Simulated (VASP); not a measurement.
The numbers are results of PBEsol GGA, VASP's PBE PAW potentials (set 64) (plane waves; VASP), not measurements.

VASP ran on this input.

POSCAR:
```
ScC
1
    0.0000000000     2.3189639481     2.3189639481
    2.3189639481     0.0000000000     2.3189639481
    2.3189639481     2.3189639481     0.0000000000
Sc C
1 1
Direct
  0.0000000000   0.0000000000   0.0000000000
  0.5000000000   0.5000000000   0.5000000000
```

INCAR:
```
SYSTEM = ScC
PREC = Accurate
ENCUT = 520
EDIFF = 1E-7
NELM = 100
ALGO = Normal
LREAL = .FALSE.
LASPH = .TRUE.
ISMEAR = 0
SIGMA = 0.05
GGA = PS
LMAXMIX = 4
LWAVE = .FALSE.
LCHARG = .FALSE.
LORBIT = 11
ICHARG = 11
```

KPOINTS:
```
k-points along high-symmetry lines
15
Line-mode
Reciprocal
  0.000000   0.000000   0.000000 ! GAMMA
  0.500000   0.000000   0.500000 ! X

  0.500000   0.000000   0.500000 ! X
  0.625000   0.250000   0.625000 ! U

  0.375000   0.375000   0.750000 ! K
  0.000000   0.000000   0.000000 ! GAMMA

  0.000000   0.000000   0.000000 ! GAMMA
  0.500000   0.500000   0.500000 ! L

  0.500000   0.500000   0.500000 ! L
  0.500000   0.250000   0.750000 ! W

  0.500000   0.250000   0.750000 ! W
  0.500000   0.000000   0.500000 ! X
```

POTCAR, in this order: Sc_sv C (PBE.64 set). Program: vasp_std. Read from the step before: CHGCAR.

The run wrote:

OSZICAR:
```
       N       E                     dE             d eps       ncg     rms          rms(c)
DAV:   1     0.104882173856E+03    0.10488E+03   -0.71271E+03  1980   0.142E+03
DAV:   2    -0.829356193728E+01   -0.11318E+03   -0.11000E+03  1999   0.400E+02
DAV:   3    -0.147166761556E+02   -0.64231E+01   -0.57618E+01  3169   0.910E+01
DAV:   4    -0.149076319491E+02   -0.19096E+00   -0.18525E+00  3070   0.108E+01
DAV:   5    -0.149126175254E+02   -0.49856E-02   -0.49611E-02  2828   0.142E+00
DAV:   6    -0.149127737992E+02   -0.15627E-03   -0.15602E-03  2912   0.210E-01
DAV:   7    -0.149127759879E+02   -0.21888E-05   -0.21883E-05  2919   0.237E-02
DAV:   8    -0.149127760036E+02   -0.15624E-07   -0.15451E-07  2287   0.237E-03
   1 F= -.14912776E+02 E0= -.14909766E+02  d E =-.602043E-02
```

File OUTCAR:
```
 val. band max:        5.2444394459   @ k =   0.5089   0.0179   0.5089

 cond. band min:       5.2467126342   @ k =   0.4643   0.0000   0.4643



 k-point     1 :       0.0000    0.0000    0.0000
  band No.  band energies     occupation
      1     -42.7704      2.00000
      2     -21.3234      2.00000
      3     -21.3234      2.00000
      4     -21.3234      2.00000
      5      -6.0184      2.00000
      6       6.5575      0.00000
      7       6.5575      0.00000
      8       6.5575      0.00000
      9       7.4313      0.00000
     10       7.4313      0.00000
     11       7.4313      0.00000

 k-point     2 :       0.0357    0.0000    0.0357
  band No.  band energies     occupation
      1     -42.7693      2.00000
      2     -21.3298      2.00000
      3     -21.3256      2.00000
      4     -21.3256      2.00000
      5      -5.9853      2.00000
      6       6.2465      0.00000
      7       6.4190      0.00000
      8       6.4190      0.00000
      9       7.3899      0.00000
     10       7.6060      0.00000
     11       7.6060      0.00000

 k-point     3 :       0.0714    0.0000    0.0714
  band No.  band energies     occupation
      1     -42.7659      2.00000
      2     -21.3484      2.00000
      3     -21.3318      2.00000
      4     -21.3318      2.00000
      5      -5.8881      2.00000
      6       5.6018      0.00000
      7       6.1582      0.00000
      8       6.1582      0.00000
      9       7.2707      0.00000
     10       7.9726      0.00000
     11       7.9727      0.00000

 k-point     4 :       0.1071    0.0000    0.1071
  band No.  band energies     occupation
      1     -42.7606      2.00000
      2     -21.3778      2.00000
      3     -21.3417      2.00000
      4     -21.3417      2.00000
      5      -5.7329      2.00000
      6       4.8892      2.00000
      7       5.8988      0.00000
      8       5.8988      0.00000
      9       7.0866      0.00000
     10       8.3990      0.00000
...
```

The density is held fixed in this step, so its total energy and stress have no physical meaning.

The structure was generated: ScC was put into the rock salt type (Fm-3m), which need not be its known phase. It was relaxed first, which changed the volume by -34 %. The electron count is odd and the run is not spin-polarised, which forces a metal.
